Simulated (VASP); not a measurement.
Calculation: PBE GGA, VASP's PBE PAW potentials (set 64) (plane waves; VASP).

VASP input:

File POSCAR:
```
Ta
1
   -1.6793220000     1.6312140000     1.6036230000
    1.6793220000    -1.6312140000     1.6036230000
    1.6793220000     1.6312140000    -1.6036230000
Ta
1
Direct
  0.0000000000   0.0000000000   0.0000000000
```

File KPOINTS:
```
Automatic
0
Gamma
14 14 14
0 0 0
```

**INCAR**
```
SYSTEM = Ta
PREC = Accurate
ENCUT = 400
EDIFF = 1E-6
NELM = 100
ALGO = All
LREAL = .FALSE.
LASPH = .TRUE.
ISMEAR = 1
SIGMA = 0.1
GGA = PE
LMAXMIX = 6
LWAVE = .FALSE.
LCHARG = .FALSE.
ISIF = 2
```

POTCAR, in this order: Ta_pv (PBE.64 set). Program: vasp_std.

Output

### OSZICAR
```
       N       E                     dE             d eps       ncg     rms           ort
DAV:   1     0.373336456317E+02    0.37334E+02   -0.57271E+03  3852   0.109E+03
DAV:   2    -0.116596096614E+02   -0.48993E+02   -0.48237E+02  3852   0.220E+02
DAV:   3    -0.122275477464E+02   -0.56794E+00   -0.54652E+00  3852   0.238E+01
DAV:   4    -0.122313501663E+02   -0.38024E-02   -0.37265E-02  3852   0.161E+00
DAV:   5    -0.122313754145E+02   -0.25248E-04   -0.25244E-04  3852   0.108E-01
SDA:   6    -0.115597822915E+02    0.67159E+00   -0.25244E-04  3852   0.927E+00   0.000E+00
CGA:   7    -0.117384304595E+02   -0.17865E+00   -0.17865E+00  3852   0.131E+00   0.611E-04
CGA:   8    -0.117832559306E+02   -0.44825E-01   -0.44499E-01  3852   0.180E-01   0.215E-02
CGA:   9    -0.117886458467E+02   -0.53899E-02   -0.53835E-02  3852   0.458E-02   0.714E-04
CGA:  10    -0.117904035018E+02   -0.17577E-02   -0.17644E-02  3852   0.928E-03  -0.389E-04
CGA:  11    -0.117907378711E+02   -0.33437E-03   -0.33498E-03  3852   0.223E-03  -0.448E-05
CGA:  12    -0.117908141457E+02   -0.76275E-04   -0.76388E-04  3852   0.329E-04  -0.117E-05
CGA:  13    -0.117908254520E+02   -0.11306E-04   -0.11259E-04  3852   0.464E-05   0.553E-06
CGA:  14    -0.117908270469E+02   -0.15949E-05   -0.15827E-05  3852   0.774E-06   0.177E-06
SDA:  15    -0.117908274432E+02   -0.39628E-06   -0.51242E-06  3852   0.524E-06  -0.321E-06
   1 F= -.11790827E+02 E0= -.11790906E+02  d E =0.236231E-03
```

File OUTCAR:
```
------------------------ aborting loop because EDIFF is reached ----------------------------------------
  FORCE on cell =-STRESS in cart. coord.  units (eV):
  Direction    XX          YY          ZZ          XY          YZ          ZX
  --------------------------------------------------------------------------------------
  Total        0.5295788      1.0850765      1.2830647      0.0000000      0.0000000      0.0000000
  in kB       48.2874198     98.9381416    116.9908639      0.0000000      0.0000000      0.0000000
  external PRESSURE =      88.0721418 kB  Pullay stress =       0.0000000 kB
  volume of cell :       17.57
      direct lattice vectors                 reciprocal lattice vectors
    -1.679322000  1.631214000  1.603623000     0.000000000  0.306520175  0.311793982
     1.679322000 -1.631214000  1.603623000     0.297739207  0.000000000  0.311793982
     1.679322000  1.631214000 -1.603623000     0.297739207  0.306520175  0.000000000
 POSITION                                       TOTAL-FORCE (eV/Angst)
 -----------------------------------------------------------------------------------
      0.00000      0.00000      0.00000         0.000000     -0.000000     -0.000000
 -----------------------------------------------------------------------------------
    total drift:                                0.000000     -0.000000      0.000000
  FREE ENERGIE OF THE ION-ELECTRON SYSTEM (eV)
  ---------------------------------------------------
  free  energy   TOTEN  =       -11.7908274432 eV

  energy  without entropy=      -11.7910636747  energy(sigma->0) =      -11.79090619
```
(Selected blocks of OUTCAR.)

**OUTCAR**
```
 val. band max:        5.6859976153   @ k =   0.2143  -0.1429   0.0714

 cond. band min:       5.6950033299   @ k =  -0.1429  -0.2857   0.1429


 Fermi energy:         5.6936298976

 k-point     1 :       0.0000    0.0000    0.0000
  band No.  band energies     occupation
      1     -27.2950      2.00000
      2     -27.2859      2.00000
      3     -27.2815      2.00000
      4      -2.3220      2.00000
      5       6.1605     -0.00000
      6       6.3936     -0.00000
      7       6.7595     -0.00000
      8       9.4072      0.00000
      9      10.1245      0.00000

 k-point     2 :       0.0714    0.0000    0.0000
  band No.  band energies     occupation
      1     -27.3524      2.00000
      2     -27.3173      2.00000
      3     -27.2855      2.00000
      4      -2.0809      2.00000
      5       6.0816     -0.00000
      6       6.5387     -0.00000
      7       6.6896     -0.00000
      8       9.4191      0.00000
      9       9.8866      0.00000

 k-point     3 :       0.1429    0.0000    0.0000
  band No.  band energies     occupation
      1     -27.5408      2.00000
      2     -27.3792      2.00000
      3     -27.2906      2.00000
      4      -1.4012      2.00000
      5       5.6687      1.41064
      6       6.3980     -0.00000
      7       7.2072     -0.00000
      8       9.4078      0.00000
      9       9.6072      0.00000

 k-point     4 :       0.2143    0.0000   -0.0000
  band No.  band energies     occupation
      1     -27.8039      2.00000
      2     -27.4675      2.00000
      3     -27.2981      2.00000
      4      -0.4275      2.00000
      5       5.1153      2.00000
      6       5.8992     -0.01337
      7       8.3147      0.00000
      8       9.4383      0.00000
      9       9.7280      0.00000

 k-point     5 :       0.2857    0.0000    0.0000
  band No.  band energies     occupation
      1     -28.0842      2.00000
      2     -27.5639      2.00000
      3     -27.3064      2.00000
...
```

The all-band solver can leave the empty bands less well converged than the filled ones. Unless said otherwise, spin-orbit coupling is left out, though it shifts the bands of the heavy elements here.

The crystal is bcc Ta with its cell strained to body-centred orthorhombic (Immm), so the stress differs along the three axes. The cell was not relaxed at this level. The run is one of a series of settings (ALGO = All against the base run), some of them coarse on purpose.
